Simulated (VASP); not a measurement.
# TePd: single point with LDA+U

The system is TePd.

```
Pd Te
1.0
     4.03477    0.00000    0.00000
    -2.01739    3.49422    0.00000
     0.00000    0.00000    3.93774
Pd Te
1 1
Direct
  0.00000 0.00000 0.00000
  0.66667 0.33333 0.50000
```

Measurements of this composition are mostly on another form, of space group No. 194.

- Program: VASP 6.6.1
- Task: single point
- Functional: LDA
- Potentials or basis: VASP PAW LDA potentials, release 64 (Pd, Te)
- Cutoff: 520 eV
- k mesh: 5 × 5 × 5
- Occupations: gaussian, width 0.05 eV
- Spin: collinear spin, ferromagnetic start
- Starting moments: [0.5, 0.0] μB
- Fixed moment: 3 μB
- Hubbard terms: Pd d U = 6 eV
- Further INCAR settings: ALGO = Normal; EDIFF = 1e-06

```
Pressure                                              : -6.9 GPa
Net moment                                            : 3.00 μB per cell
Site moments                                          : Pd +1.43; Te +0.81 μB
Valence electrons inside the program's atomic spheres : Pd 9.35; Te 3.25
```

Stress tensor (GPa, compression positive):
```
-6.71  0.00  0.00
 0.00 -6.71  0.00
 0.00  0.00 -7.34
```

Eigenvalues of the final occupation matrices:
```csv
site,spin,trace,eigenvalues
site 1 d,1,4.96,0.98 0.99 0.99 1.00 1.00
site 1 d,2,3.80,0.48 0.48 0.94 0.94 0.96
```

It took 63 s on 1 thread of Intel(R) Xeon(R) Platinum 8375C CPU @ 2.90GHz (Ice Lake) (shared host), peak memory 0.17 GiB.

Caveat: the moment is held away from its start; the total moment is fixed, so each spin has its own Fermi level; the U is typed as a test and isn't derived for this compound. Spin-orbit coupling is left out, which matters for the levels of Te.
